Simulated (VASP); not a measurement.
```xyz
3
Lattice="0.0000 3.3714 3.3714 3.3714 0.0000 3.3714 3.3714 3.3714 0.0000" Properties=species:S:1:pos:R:3 pbc="T T T"
Mg     1.6857     1.6857     1.6857
Mg     5.0571     5.0571     5.0571
Sn     6.7429     3.3714     3.3714
```

The numbers are results of PBEsol GGA, VASP's PBE PAW potentials (set 64) (plane waves; VASP), not measurements. Settings: 480 eV cut-off, 8×8×8 Γ-centred mesh, first-order Methfessel-Paxton smearing of 0.10 eV, potentials Mg Sn_d.

Each row applies one change to this cell, which was relaxed at other settings and keeps the small stress of the first row; at a fixed cut-off the stress holds a Pulay part, so it need not integrate to ΔE exactly. Stress is in GPa, positive when the cell is compressed.

```csv
change,ΔE (meV/atom),σxx,σyy,σzz,"largest shear component, with its sign (GPa)"
none,0.0,-0.06,-0.06,-0.06,0.00
biaxial strain of +1.5 % in the xy plane,3.9,-1.52,-1.52,-0.81,0.00
isotropic strain of +1.0 %,3.2,-1.29,-1.29,-1.29,0.00
biaxial strain of +2.0 % in the yz plane,(withheld),(withheld),(withheld),(withheld),(withheld)
uniaxial strain of -1.5 % along z,1.4,0.37,0.37,1.15,0.00
biaxial strain of -3.0 % in the yz plane,(withheld),(withheld),(withheld),(withheld),(withheld)
```

Q: Fill in the missing entries.

A: 
- biaxial strain of -3.0 % in the yz plane, ΔE (meV/atom): 15.8
- biaxial strain of -3.0 % in the yz plane, σxx: 1.85
- biaxial strain of -3.0 % in the yz plane, σyy: 3.56
- biaxial strain of -3.0 % in the yz plane, σzz: 3.56
- biaxial strain of -3.0 % in the yz plane, largest shear component, with its sign (GPa): 0.00
- biaxial strain of +2.0 % in the yz plane, ΔE (meV/atom): 6.6
- biaxial strain of +2.0 % in the yz plane, σxx: -1.05
- biaxial strain of +2.0 % in the yz plane, σyy: -1.95
- biaxial strain of +2.0 % in the yz plane, σzz: -1.95
- biaxial strain of +2.0 % in the yz plane, largest shear component, with its sign (GPa): 0.00

Failed runs are left out, and for metals the shear rows, which the mesh's noise covers.

The compound is Mg2Sn in the antifluorite structure. It is a narrow-gap semiconductor in reality, but PBEsol closes the gap, so it was run and sorted here as a metal.
